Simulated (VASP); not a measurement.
Output of a VASP run:

File OUTCAR:
```
 ion  position               nearest neighbor table
   1  0.500  0.500  0.500-   2 2.82   2 2.82   2 2.82   2 2.82   2 2.82   2 2.82   2 2.82   2 2.82
  LATTYP: Found a simple cubic cell.
 ALAT       =     3.2526600000
 Subroutine PRICEL returns:
 Original cell was already a primitive cell.
 Subroutine GETGRP returns: Found 48 space group operations
The static configuration has the point symmetry O_h .
The dynamic configuration has the point symmetry O_h .
 Subroutine INISYM returns: Found 48 space group operations
 Subroutine IBZKPT returns following result:
 Found     56 irreducible k-points:

 Following reciprocal coordinates:
            Coordinates               Weight
  0.000000  0.000000  0.000000      1.000000
  0.100000  0.000000  0.000000      6.000000
  0.200000  0.000000  0.000000      6.000000
  0.300000  0.000000  0.000000      6.000000
  0.400000  0.000000  0.000000      6.000000
  0.500000  0.000000  0.000000      3.000000
  0.100000  0.100000  0.000000     12.000000
  0.200000  0.100000  0.000000     24.000000
  0.300000  0.100000  0.000000     24.000000
  0.400000  0.100000  0.000000     24.000000
  0.500000  0.100000  0.000000     12.000000
  0.200000  0.200000  0.000000     12.000000
  0.300000  0.200000  0.000000     24.000000
  0.400000  0.200000  0.000000     24.000000
  0.500000  0.200000  0.000000     12.000000
  0.300000  0.300000  0.000000     12.000000
  0.400000  0.300000  0.000000     24.000000
  0.500000  0.300000  0.000000     12.000000
  0.400000  0.400000  0.000000     12.000000
  0.500000  0.400000  0.000000     12.000000
  0.500000  0.500000  0.000000      3.000000
  0.100000  0.100000  0.100000      8.000000
  0.200000  0.100000  0.100000     24.000000
  0.300000  0.100000  0.100000     24.000000
  0.400000  0.100000  0.100000     24.000000
  0.500000  0.100000  0.100000     12.000000
  0.200000  0.200000  0.100000     24.000000
  0.300000  0.200000  0.100000     48.000000
  0.400000  0.200000  0.100000     48.000000
  0.500000  0.200000  0.100000     24.000000
  0.300000  0.300000  0.100000     24.000000
  0.400000  0.300000  0.100000     48.000000
  0.500000  0.300000  0.100000     24.000000
  0.400000  0.400000  0.100000     24.000000
  0.500000  0.400000  0.100000     24.000000
  0.500000  0.500000  0.100000      6.000000
  0.200000  0.200000  0.200000      8.000000
  0.300000  0.200000  0.200000     24.000000
  0.400000  0.200000  0.200000     24.000000
  0.500000  0.200000  0.200000     12.000000
   k-points           NKPTS =     56   k-points in BZ     NKDIM =     56   number of bands    NBANDS=     15
   number of dos      NEDOS =    301   number of ions     NIONS =      2
   total plane-waves  NPLWV =  13824
   dimension x,y,z NGX =    24 NGY =   24 NGZ =   24
   dimension x,y,z NGXF=    48 NGYF=   48 NGZF=   48
   ions per type =               1   1
   PREC   = accura    normal or accurate (medium, high low for compatibility)
   ISTART =      0    job   : 0-new  1-cont  2-samecut
   ICHARG =      2    charge: 1-file 2-atom 10-const
   ISPIN  =      1    spin polarized calculation?
   LNONCOLLINEAR =      F non collinear calculations
   LSORBIT =      F    spin-orbit coupling
   INIWAV =      1    electr: 0-lowe 1-rand  2-diag
   ENCUT  =  400.0 eV  29.40 Ry    5.42 a.u.   5.30  5.30  5.30*2*pi/ulx,y,z
   NELM   =    100;   NELMIN=  2; NELMDL= -5     # of ELM steps
   EDIFF  = 0.1E-05   stopping-criterion for ELM
   LREAL  =      F    real-space projection
   NLSPLINE    = F    spline interpolate recip. space projectors
   LMAXMIX     =    4 max onsite mixed and CHGCAR
   VOSKOWN=      0    Vosko Wilk Nusair interpolation
   EDIFFG = 0.1E-04   stopping-criterion for IOM
   NSW    =      0    number of steps for IOM
   NBLOCK =      1;   KBLOCK =      1    inner block; outer block
   IBRION =     -1    ionic relax: 0-MD 1-quasi-New 2-CG
   NFREE  =      0    steps in history (QN), initial steepest desc. (CG)
...
```

File OSZICAR:
```
       N       E                     dE             d eps       ncg     rms          rms(c)
DAV:   1     0.165046753982E+03    0.16505E+03   -0.10350E+04  1727   0.164E+03
DAV:   2    -0.368525292894E+01   -0.16873E+03   -0.16545E+03  1906   0.375E+02
DAV:   3    -0.139525654991E+02   -0.10267E+02   -0.10115E+02  2962   0.887E+01
DAV:   4    -0.142669369354E+02   -0.31437E+00   -0.31401E+00  2043   0.123E+01
DAV:   5    -0.142865708754E+02   -0.19634E-01   -0.19629E-01  2731   0.289E+00    0.168E+01
DAV:   6    -0.154189497305E+02   -0.11324E+01   -0.45473E+01  1739   0.162E+02    0.102E+01
DAV:   7    -0.125366888503E+02    0.28823E+01   -0.97394E+00  1813   0.632E+01    0.343E+00
DAV:   8    -0.127428699237E+02   -0.20618E+00   -0.29262E+00  2939   0.324E+01    0.465E+00
DAV:   9    -0.124715864852E+02    0.27128E+00   -0.12364E+00  2449   0.248E+01    0.650E-01
DAV:  10    -0.124791592165E+02   -0.75727E-02   -0.67568E-02  2533   0.343E+00    0.624E-01
DAV:  11    -0.124766039985E+02    0.25552E-02   -0.14895E-02  1890   0.276E+00    0.123E-01
DAV:  12    -0.124765510610E+02    0.52938E-04   -0.66739E-04  2743   0.300E-01    0.450E-02
DAV:  13    -0.124765381188E+02    0.12942E-04   -0.34441E-05  2756   0.109E-01    0.234E-02
DAV:  14    -0.124765282991E+02    0.98197E-05   -0.26408E-05  2644   0.115E-01    0.585E-03
DAV:  15    -0.124765281957E+02    0.10343E-06   -0.15602E-06  1160   0.160E-02
   1 F= -.12476528E+02 E0= -.12476919E+02  d E =0.117292E-02
```

### OUTCAR
```
------------------------ aborting loop because EDIFF is reached ----------------------------------------
  FORCE on cell =-STRESS in cart. coord.  units (eV):
  Direction    XX          YY          ZZ          XY          YZ          ZX
  --------------------------------------------------------------------------------------
  Total        0.4112694      0.4112694      0.4112694     -0.0000000     -0.0000000      0.0000000
  in kB       19.1478913     19.1478913     19.1478913     -0.0000000     -0.0000000      0.0000000
  external PRESSURE =      19.1478913 kB  Pullay stress =       0.0000000 kB
  volume of cell :       34.41
      direct lattice vectors                 reciprocal lattice vectors
     3.252660000  0.000000000  0.000000000     0.307440679  0.000000000  0.000000000
     0.000000000  3.252660000  0.000000000     0.000000000  0.307440679  0.000000000
     0.000000000  0.000000000  3.252660000     0.000000000  0.000000000  0.307440679
 POSITION                                       TOTAL-FORCE (eV/Angst)
 -----------------------------------------------------------------------------------
      1.62633      1.62633      1.62633         0.000000      0.000000      0.000000
      0.00000      0.00000      0.00000         0.000000      0.000000      0.000000
 -----------------------------------------------------------------------------------
    total drift:                                0.000000      0.000000     -0.000000
  FREE ENERGIE OF THE ION-ELECTRON SYSTEM (eV)
  ---------------------------------------------------
  free  energy   TOTEN  =       -12.4765281957 eV

  energy  without entropy=      -12.4777011192  energy(sigma->0) =      -12.47691917
```
(Selected blocks of OUTCAR.)

**POSCAR**
```
ZrCu
1
    3.2526600000     0.0000000000     0.0000000000
    0.0000000000     3.2526600000     0.0000000000
    0.0000000000     0.0000000000     3.2526600000
Zr Cu
1 1
Direct
  0.5000000000   0.5000000000   0.5000000000
  0.0000000000   0.0000000000   0.0000000000
```

Problem. Reconstruct the remaining input files.

Solution. One answer among several that fit: the input of the run itself, PBE GGA, plane waves, VASP's PBE PAW potentials (set 64).

**INCAR**
```
# general
SYSTEM   =  ZrCu
PREC     =  Accurate
ENCUT    =  400
LREAL    =  .False.
LASPH    =  .True.

# electronic loop
EDIFF    =  1E-6
NELM     =  100
ALGO     =  Normal
LMAXMIX  =  4

# smearing
ISMEAR   =  1
SIGMA    =  0.1

# functional
GGA      =  PE

# ions
ISIF     =  2

# output
LWAVE    =  .False.
LCHARG   =  .False.
```

File KPOINTS:
```
kpoints
0
G
 10 10 10
0 0 0
```

POTCAR, in this order: Zr_sv Cu (PBE.64 set). Program: vasp_std.

The structure comes from a computed database's ZrCu entry (Pm-3m); how it stands against other phases isn't given here. The cell was not relaxed at this level. The electron count is odd and the run is not spin-polarised, which forces a metal.
